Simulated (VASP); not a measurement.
Level of theory: PBEsol GGA, VASP's PBE PAW potentials (set 64) (plane waves; VASP).

VASP ran on this input.

**KPOINTS**
```
Automatic mesh
0
Gamma
5 5 3
0 0 0
```

**INCAR**
```
SYSTEM=Sr(CdP)2
PREC=Accurate; ENCUT=300; LREAL=.False.
LASPH=.True.
EDIFF=1E-6; NELM=100; ALGO=Normal
LMAXMIX=4
ISMEAR=-1; SIGMA=0.01
GGA=PS
ISIF=2
LWAVE=.False.; LCHARG=.False.
```

File POSCAR:
```
Sr(CdP)2
1
    4.2949990000     0.0000000000     0.0000000000
   -2.1475000000     3.7195780000     0.0000000000
    0.0000000000     0.0000000000     7.2033190000
Sr Cd P
1 2 2
Direct
  0.0000000000   0.0000000000   0.0000000000
  0.3333330000   0.6666670000   0.6348700000
  0.6666670000   0.3333330000   0.3651300000
  0.6666670000   0.3333330000   0.7456700000
  0.3333330000   0.6666670000   0.2543300000
```

POTCAR, in this order: Sr_sv Cd P (PBE.64 set). Program: vasp_std.

Output of the run:

### OSZICAR
```
       N       E                     dE             d eps       ncg     rms          rms(c)
DAV:   1     0.199962832550E+03    0.19996E+03   -0.16255E+04   632   0.104E+03
DAV:   2    -0.100415864988E+02   -0.21000E+03   -0.20711E+03   710   0.288E+02
DAV:   3    -0.203390143700E+02   -0.10297E+02   -0.10206E+02   950   0.595E+01
DAV:   4    -0.205177630137E+02   -0.17875E+00   -0.17860E+00   892   0.609E+00
DAV:   5    -0.205197675412E+02   -0.20045E-02   -0.20042E-02   872   0.619E-01    0.224E+01
DAV:   6    -0.188132424413E+02    0.17065E+01   -0.60263E+00   722   0.205E+01    0.136E+01
DAV:   7    -0.187998075557E+02    0.13435E-01   -0.15368E+00   674   0.600E+00    0.432E+00
DAV:   8    -0.187802952349E+02    0.19512E-01   -0.17332E-01   652   0.345E+00    0.904E-01
DAV:   9    -0.187795593638E+02    0.73587E-03   -0.17442E-02   768   0.115E+00    0.233E-01
DAV:  10    -0.187795685760E+02   -0.92122E-05   -0.10420E-03   914   0.182E-01    0.925E-02
DAV:  11    -0.187796151205E+02   -0.46544E-04   -0.18032E-04   808   0.928E-02    0.450E-02
DAV:  12    -0.187796218159E+02   -0.66954E-05   -0.19703E-05   824   0.246E-02    0.246E-02
DAV:  13    -0.187796294717E+02   -0.76558E-05   -0.83148E-06   646   0.157E-02    0.994E-03
DAV:  14    -0.187796292532E+02    0.21855E-06   -0.45234E-07   418   0.442E-03
   1 F= -.18779629E+02 E0= -.18779629E+02  d E =-.169538E-12
```

**OUTCAR**
```
------------------------ aborting loop because EDIFF is reached ----------------------------------------
  FORCE on cell =-STRESS in cart. coord.  units (eV):
  Direction    XX          YY          ZZ          XY          YZ          ZX
  --------------------------------------------------------------------------------------
  Total        0.5724525      0.5724524      0.2312228     -0.0000001      0.0000000      0.0000000
  in kB        7.9700426      7.9700415      3.2192291     -0.0000011      0.0000000      0.0000000
  external PRESSURE =       6.3864377 kB  Pullay stress =       0.0000000 kB
  volume of cell :      115.08
      direct lattice vectors                 reciprocal lattice vectors
     4.294999000  0.000000000  0.000000000     0.232828925  0.134423883  0.000000000
    -2.147500000  3.719578000  0.000000000     0.000000000  0.268847703  0.000000000
     0.000000000  0.000000000  7.203319000     0.000000000  0.000000000  0.138824894
  FREE ENERGIE OF THE ION-ELECTRON SYSTEM (eV)
  ---------------------------------------------------
  free  energy   TOTEN  =       -18.7796292532 eV

  energy  without entropy=      -18.7796292532  energy(sigma->0) =      -18.77962925
```
(Selected blocks of OUTCAR.)

### OUTCAR
```
 val. band max:        3.5391266604   @ k =   0.0000   0.0000   0.0000

 cond. band min:       4.3275849323   @ k =   0.0000   0.0000   0.0000


 Fermi energy:         3.7904402647

 k-point     1 :       0.0000    0.0000    0.0000
  band No.  band energies     occupation
      1     -31.3660      2.00000
      2     -13.5669      2.00000
      3     -13.3725      2.00000
      4     -13.3725      2.00000
      5      -7.5674      2.00000
      6      -6.9535      2.00000
      7      -5.3808      2.00000
      8      -5.3808      2.00000
      9      -5.3474      2.00000
     10      -5.3474      2.00000
     11      -4.9823      2.00000
     12      -4.9823      2.00000
     13      -4.8233      2.00000
     14      -4.6341      2.00000
     15      -4.6341      2.00000
     16      -4.4907      2.00000
     17      -1.3261      2.00000
     18       2.3152      2.00000
     19       2.3153      2.00000
     20       3.4195      2.00000
     21       3.5391      2.00000
     22       3.5391      2.00000
     23       4.3276      0.00000
     24       4.5118      0.00000
     25       5.8850      0.00000
     26       6.4237      0.00000

 k-point     2 :       0.2000    0.0000    0.0000
  band No.  band energies     occupation
      1     -31.3623      2.00000
      2     -13.5433      2.00000
      3     -13.4529      2.00000
      4     -13.3887      2.00000
      5      -7.3326      2.00000
      6      -6.9348      2.00000
      7      -5.3241      2.00000
      8      -5.3229      2.00000
      9      -5.2858      2.00000
     10      -5.2653      2.00000
     11      -5.0252      2.00000
     12      -4.9881      2.00000
     13      -4.8310      2.00000
     14      -4.7415      2.00000
     15      -4.6402      2.00000
     16      -4.2876      2.00000
     17      -0.8736      2.00000
     18       0.6899      2.00000
     19       1.5655      2.00000
     20       2.0043      2.00000
     21       2.8948      2.00000
     22       2.9034      2.00000
...
```

At this cut-off the stress carries a Pulay error, which pulls relaxed volumes low.

The structure comes from a computed database's Cd2SrP2 entry (P-3m1); how it stands against other phases isn't given here. The cell was not relaxed at this level. The run is one of a series of settings (GGA = PS, POTCAR Sr_sv Cd P (PBE.64 set) against the base run), some of them coarse on purpose.
